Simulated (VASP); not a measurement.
# VSe (relaxed from the CsCl type structure, space group Pm-3m): computed properties

Level of theory: PBEsol GGA, VASP's PBE PAW potentials (set 64) (plane waves; VASP).

```yaml
space_group: Pm-3m (221)
cell: a = b = c = 3.043 Å, α = β = γ = 90.00°
volume_per_atom: 14.09 Å^3/atom
band gap (over mesh and band path): none (metal, semimetal or under 0.01 eV)
density: 7.66 g/cm³
```

```xyz
2
Lattice="3.0431 0.0000 0.0000 0.0000 3.0431 0.0000 0.0000 0.0000 3.0431" Properties=species:S:1:pos:R:3 pbc="T T T"
V      0.0000     0.0000     0.0000
Se     1.5215     1.5215     1.5215
```

The structure was generated: VSe was put into the CsCl type type (Pm-3m), which need not be its known phase. It was relaxed first, which changed the volume by -37 %. Symmetry was kept, so distortions that lower it aren't found. No magnetic moments were set, so a magnetic state with another volume isn't ruled out.
